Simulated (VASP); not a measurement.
Level of theory: PBE GGA, VASP's PBE PAW potentials (set 64) (plane waves; VASP 6.6.1).

Input for VASP

### INCAR
```
ALGO = Normal
EDIFF = 1E-7
ENCUT = 650
GGA = PE
IBRION = 6
ISIF = 3
ISMEAR = 1
LASPH = .TRUE.
LCHARG = .FALSE.
LMAXMIX = 4
LREAL = .FALSE.
LWAVE = .FALSE.
NELM = 100
NFREE = 2
NSW = 1
POTIM = 0.015
PREC = Accurate
SIGMA = 0.1
SYSTEM = TiN
```

**KPOINTS**
```
Automatic mesh
0
Gamma
  13 13 13
```

POSCAR:
```
TiN
1.0
  0.0000000000   2.1243941029   2.1243941029
  2.1243941029   0.0000000000   2.1243941029
  2.1243941029   2.1243941029   0.0000000000
Ti N
1 1
Cart
  0.0000000000   0.0000000000   0.0000000000
  2.1243941029   2.1243941029   2.1243941029
```

POTCAR, in this order: Ti_sv N (PBE.64 set). Program: vasp_std.

The run wrote:

File OSZICAR:
```
...
DAV:   1    -0.196624238894E+02   -0.22825E-01   -0.97514E-01 14744   0.161E+01    0.132E+00
DAV:   2    -0.196475310408E+02    0.14893E-01   -0.69682E-02 14428   0.299E+00    0.718E-01
DAV:   3    -0.196395319987E+02    0.79990E-02   -0.13626E-02 17540   0.191E+00    0.637E-02
DAV:   4    -0.196396162826E+02   -0.84284E-04   -0.18762E-03 14912   0.513E-01    0.319E-02
DAV:   5    -0.196395996421E+02    0.16640E-04   -0.75239E-05 20884   0.128E-01    0.131E-02
DAV:   6    -0.196395991881E+02    0.45401E-06   -0.94796E-06 16988   0.426E-02    0.456E-03
DAV:   7    -0.196395991445E+02    0.43605E-07   -0.35116E-07 13728   0.922E-03
   9 F= -.19639599E+02 E0= -.19639423E+02  d E =-.528464E-03
       N       E                     dE             d eps       ncg     rms          rms(c)
DAV:   1    -0.196331074333E+02    0.64918E-02   -0.93338E-01 15156   0.158E+01    0.849E-01
DAV:   2    -0.196350415665E+02   -0.19341E-02   -0.62538E-02 15180   0.244E+00    0.497E-01
DAV:   3    -0.196385548894E+02   -0.35133E-02   -0.84269E-03 18260   0.146E+00    0.658E-02
DAV:   4    -0.196387329471E+02   -0.17806E-03   -0.81822E-04 14800   0.392E-01    0.322E-02
DAV:   5    -0.196395136940E+02   -0.78075E-03   -0.72695E-05 20800   0.135E-01    0.580E-03
DAV:   6    -0.196395598704E+02   -0.46176E-04   -0.66939E-06 15016   0.390E-02    0.313E-03
DAV:   7    -0.196395846976E+02   -0.24827E-04   -0.27619E-07 14652   0.765E-03    0.941E-04
DAV:   8    -0.196395959487E+02   -0.11251E-04   -0.43902E-08  7536   0.290E-03    0.184E-04
DAV:   9    -0.196395979160E+02   -0.19673E-05   -0.88503E-09  7360   0.137E-03    0.113E-04
DAV:  10    -0.196395987691E+02   -0.85311E-06   -0.23197E-09  7336   0.674E-04    0.238E-05
DAV:  11    -0.196395990232E+02   -0.25408E-06   -0.89308E-10  7296   0.364E-04    0.810E-06
DAV:  12    -0.196395990745E+02   -0.51305E-07   -0.40391E-10  7320   0.214E-04
  10 F= -.19639599E+02 E0= -.19639423E+02  d E =-.528513E-03
       N       E                     dE             d eps       ncg     rms          rms(c)
DAV:   1    -0.196648780679E+02   -0.25279E-01   -0.95287E-01 15024   0.160E+01    0.133E+00
DAV:   2    -0.196476471115E+02    0.17231E-01   -0.50796E-02 14552   0.294E+00    0.717E-01
DAV:   3    -0.196396070442E+02    0.80401E-02   -0.12594E-02 17684   0.189E+00    0.691E-02
DAV:   4    -0.196396410009E+02   -0.33957E-04   -0.13990E-03 15100   0.486E-01    0.377E-02
DAV:   5    -0.196396006367E+02    0.40364E-04   -0.84467E-05 19536   0.169E-01    0.161E-02
DAV:   6    -0.196395991573E+02    0.14794E-05   -0.15181E-05 15668   0.521E-02    0.441E-03
DAV:   7    -0.196395990936E+02    0.63657E-07   -0.59535E-07 16972   0.116E-02
  11 F= -.19639599E+02 E0= -.19639423E+02  d E =-.528472E-03
       N       E                     dE             d eps       ncg     rms          rms(c)
DAV:   1    -0.196517821445E+02   -0.12183E-01   -0.85320E-01 15508   0.151E+01    0.859E-01
DAV:   2    -0.196451295339E+02    0.66526E-02   -0.39847E-02 15272   0.236E+00    0.496E-01
DAV:   3    -0.196397177030E+02    0.54118E-02   -0.76800E-03 18808   0.144E+00    0.624E-02
DAV:   4    -0.196396876120E+02    0.30091E-04   -0.79234E-04 14860   0.366E-01    0.360E-02
DAV:   5    -0.196396105144E+02    0.77098E-04   -0.83621E-05 20688   0.154E-01    0.985E-03
DAV:   6    -0.196395999177E+02    0.10597E-04   -0.95907E-06 16804   0.513E-02    0.316E-03
DAV:   7    -0.196395991619E+02    0.75575E-06   -0.54257E-07 17716   0.841E-03    0.521E-04
DAV:   8    -0.196395990888E+02    0.73112E-07   -0.17153E-08  7596   0.187E-03
  12 F= -.19639599E+02 E0= -.19639423E+02  d E =-.528539E-03
       N       E                     dE             d eps       ncg     rms          rms(c)
DAV:   1    -0.196645939302E+02   -0.24995E-01   -0.96531E-01 15408   0.163E+01    0.132E+00
DAV:   2    -0.196476234648E+02    0.16970E-01   -0.52511E-02 14388   0.295E+00    0.717E-01
DAV:   3    -0.196395933754E+02    0.80301E-02   -0.12776E-02 17524   0.189E+00    0.636E-02
DAV:   4    -0.196396285205E+02   -0.35145E-04   -0.13018E-03 15080   0.484E-01    0.347E-02
DAV:   5    -0.196395998233E+02    0.28697E-04   -0.70957E-05 20656   0.148E-01    0.142E-02
DAV:   6    -0.196395991731E+02    0.65022E-06   -0.10774E-05 15696   0.439E-02    0.406E-03
DAV:   7    -0.196395991007E+02    0.72352E-07   -0.36580E-07 15320   0.876E-03
  13 F= -.19639599E+02 E0= -.19639423E+02  d E =-.528494E-03
       N       E                     dE             d eps       ncg     rms          rms(c)
DAV:   1    -0.196311545346E+02    0.84446E-02   -0.10525E+00  6056   0.283E+01    0.584E-01
DAV:   2    -0.196418232568E+02   -0.10669E-01   -0.15144E-01  4704   0.434E+00    0.345E-01
DAV:   3    -0.196405259838E+02    0.12973E-02   -0.44828E-03  7200   0.913E-01    0.134E-01
DAV:   4    -0.196406796693E+02   -0.15369E-03   -0.84515E-04  6676   0.461E-01    0.124E-02
DAV:   5    -0.196406986902E+02   -0.19021E-04   -0.89455E-05  5516   0.112E-01    0.675E-03
DAV:   6    -0.196407146196E+02   -0.15929E-04   -0.44038E-06  7080   0.390E-02    0.171E-03
DAV:   7    -0.196407215755E+02   -0.69558E-05   -0.81179E-07  5432   0.114E-02    0.103E-03
DAV:   8    -0.196407245818E+02   -0.30063E-05   -0.38955E-08  2804   0.573E-03    0.255E-04
DAV:   9    -0.196407256536E+02   -0.10718E-05   -0.26541E-08  2524   0.215E-03    0.119E-04
DAV:  10    -0.196407257366E+02   -0.83069E-07   -0.73854E-09  2508   0.170E-03
  14 F= -.19640726E+02 E0= -.19640493E+02  d E =-.697741E-03
       N       E                     dE             d eps       ncg     rms          rms(c)
DAV:   1    -0.196208145385E+02    0.19911E-01   -0.20503E+00  5584   0.435E+01    0.281E-01
DAV:   2    -0.196402944227E+02   -0.19480E-01   -0.21390E-01  4716   0.521E+00    0.984E-02
DAV:   3    -0.196407272695E+02   -0.43285E-03   -0.49246E-03  6148   0.684E-01    0.637E-02
DAV:   4    -0.196407259447E+02    0.13249E-05   -0.22119E-04  5212   0.183E-01    0.907E-03
DAV:   5    -0.196407254850E+02    0.45968E-06   -0.16143E-05  5740   0.437E-02    0.757E-03
DAV:   6    -0.196407257481E+02   -0.26309E-06   -0.11943E-06  5448   0.113E-02    0.254E-03
DAV:   7    -0.196407257927E+02   -0.44625E-07   -0.89867E-08  2872   0.489E-03
  15 F= -.19640726E+02 E0= -.19640493E+02  d E =-.697728E-03
       N       E                     dE             d eps       ncg     rms          rms(c)
DAV:   1    -0.196337659436E+02    0.69598E-02   -0.15623E+00  5528   0.291E+01    0.142E-01
DAV:   2    -0.196407445415E+02   -0.69786E-02   -0.76555E-02  4712   0.342E+00    0.684E-02
DAV:   3    -0.196407242945E+02    0.20247E-04   -0.15059E-03  6512   0.459E-01    0.311E-02
DAV:   4    -0.196407261888E+02   -0.18943E-05   -0.13323E-04  5508   0.131E-01    0.165E-02
DAV:   5    -0.196407254360E+02    0.75289E-06   -0.56904E-06  5884   0.387E-02    0.914E-03
DAV:   6    -0.196407250449E+02    0.39105E-06   -0.13476E-06  7036   0.230E-02    0.108E-03
DAV:   7    -0.196407250563E+02   -0.11434E-07   -0.17616E-07  3912   0.715E-03
  16 F= -.19640725E+02 E0= -.19640492E+02  d E =-.697738E-03
       N       E                     dE             d eps       ncg     rms          rms(c)
DAV:   1    -0.196394769395E+02    0.12481E-02   -0.27458E+00  4704   0.120E+01    0.211E-01
DAV:   2    -0.196411989978E+02   -0.17221E-02   -0.29427E-02  6040   0.146E+00    0.127E-01
DAV:   3    -0.196407390343E+02    0.45996E-03   -0.27043E-03  5460   0.484E-01    0.548E-02
DAV:   4    -0.196407332255E+02    0.58087E-05   -0.39347E-04  5496   0.230E-01    0.309E-02
DAV:   5    -0.196407280386E+02    0.51869E-05   -0.16623E-05  5460   0.466E-02    0.224E-02
DAV:   6    -0.196407249685E+02    0.30701E-05   -0.10364E-05  5828   0.342E-02    0.266E-03
DAV:   7    -0.196407250394E+02   -0.70891E-07   -0.20335E-06  5324   0.142E-02    0.178E-03
DAV:   8    -0.196407250574E+02   -0.18010E-07   -0.45742E-08  2712   0.286E-03
  17 F= -.19640725E+02 E0= -.19640492E+02  d E =-.697728E-03
```

File OUTCAR:
```
------------------------ aborting loop because EDIFF is reached ----------------------------------------
  FORCE on cell =-STRESS in cart. coord.  units (eV):
  Direction    XX          YY          ZZ          XY          YZ          ZX
  --------------------------------------------------------------------------------------
  Total       -0.0054511     -0.0143988     -0.0143988     -0.0000000      0.0000000     -0.0000000
  in kB       -0.4554679     -1.2031036     -1.2031036     -0.0000000      0.0000000     -0.0000000
  external PRESSURE =      -0.9538917 kB  Pullay stress =       0.0000000 kB
  volume of cell :       19.17
      direct lattice vectors                 reciprocal lattice vectors
     0.000000000  2.124394103  2.124394103    -0.235361226  0.235361226  0.235361226
     2.124394103  0.000000000  2.124394103     0.235361226 -0.235361226  0.235361226
     2.124394103  2.124394103  0.000000000     0.235361226  0.235361226 -0.235361226
 POSITION                                       TOTAL-FORCE (eV/Angst)
 -----------------------------------------------------------------------------------
      0.00000      0.00000      0.00000        -0.152588      0.000000      0.000000
      2.10939      2.12439      2.12439         0.152588      0.000000      0.000000
 -----------------------------------------------------------------------------------
    total drift:                               -0.000073     -0.000000     -0.000000
  FREE ENERGIE OF THE ION-ELECTRON SYSTEM (eV)
  ---------------------------------------------------
  free  energy   TOTEN  =       -19.6407250574 eV

  energy  without entropy=      -19.6400273296  energy(sigma->0) =      -19.64049248

   1 f  =   15.151376 THz    95.198902 2PiTHz  505.395499 cm-1    62.661028 meV
             X         Y         Z           dx          dy          dz
      0.000000  0.000000  0.000000     0.008550   -0.226915    0.418043
      2.124394  2.124394  2.124394    -0.015809    0.419544   -0.772923

   2 f  =   15.151376 THz    95.198902 2PiTHz  505.395499 cm-1    62.661028 meV
             X         Y         Z           dx          dy          dz
      0.000000  0.000000  0.000000    -0.049376    0.415428    0.226505
      2.124394  2.124394  2.124394     0.091291   -0.768088   -0.418787

   3 f  =   15.151376 THz    95.198902 2PiTHz  505.395499 cm-1    62.661028 meV
             X         Y         Z           dx          dy          dz
      0.000000  0.000000  0.000000    -0.473088   -0.047459   -0.016085
      2.124394  2.124394  2.124394     0.874696    0.087747    0.029739

   4 f/i=    0.001204 THz     0.007566 2PiTHz    0.040166 cm-1     0.004980 meV
             X         Y         Z           dx          dy          dz
      0.000000  0.000000  0.000000     0.159958    0.860907    0.083237
      2.124394  2.124394  2.124394     0.086515    0.465630    0.045020

   5 f/i=    0.001204 THz     0.007566 2PiTHz    0.040166 cm-1     0.004980 meV
             X         Y         Z           dx          dy          dz
      0.000000  0.000000  0.000000    -0.030821   -0.078921    0.875499
      2.124394  2.124394  2.124394    -0.016670   -0.042685    0.473522

   6 f/i=    0.001204 THz     0.007566 2PiTHz    0.040166 cm-1     0.004980 meV
             X         Y         Z           dx          dy          dz
      0.000000  0.000000  0.000000     0.864373   -0.162131    0.015814
      2.124394  2.124394  2.124394     0.467505   -0.087690    0.008553

 ELASTIC MODULI CONTR FROM IONIC RELAXATION (kBar)
 Direction    XX          YY          ZZ          XY          YZ          ZX
 --------------------------------------------------------------------------------
 XX           0.0000      0.0000      0.0000      0.0000      0.0000      0.0000
 YY           0.0000      0.0000      0.0000      0.0000      0.0000      0.0000
 ZZ           0.0000      0.0000      0.0000      0.0000      0.0000      0.0000
 XY           0.0000      0.0000      0.0000      0.0000      0.0000      0.0000
 YZ           0.0000      0.0000      0.0000      0.0000      0.0000      0.0000
 ZX           0.0000      0.0000      0.0000      0.0000      0.0000      0.0000
 --------------------------------------------------------------------------------

 TOTAL ELASTIC MODULI (kBar)
 Direction    XX          YY          ZZ          XY          YZ          ZX
 --------------------------------------------------------------------------------
 XX        5586.2756   1364.6266   1364.6266      0.0000     -0.0000      0.0000
 YY        1364.6266   5586.2756   1364.6266     -0.0000      0.0000      0.0000
 ZZ        1364.6266   1364.6266   5586.2756      0.0000     -0.0000     -0.0000
 XY           0.0000     -0.0000      0.0000   1689.6961      0.0000      0.0000
 YZ          -0.0000      0.0000     -0.0000      0.0000   1689.6961      0.0000
 ZX           0.0000      0.0000     -0.0000      0.0000      0.0000   1689.6961
 --------------------------------------------------------------------------------
```
(Selected blocks of OUTCAR.)

Finite-difference elastic constants of metals are sensitive to mesh and smearing; shear constants can be off by tens of GPa.

The compound is TiN in the rock salt structure. It was relaxed first. The electron count is odd and the run is not spin-polarised, which forces a metal.
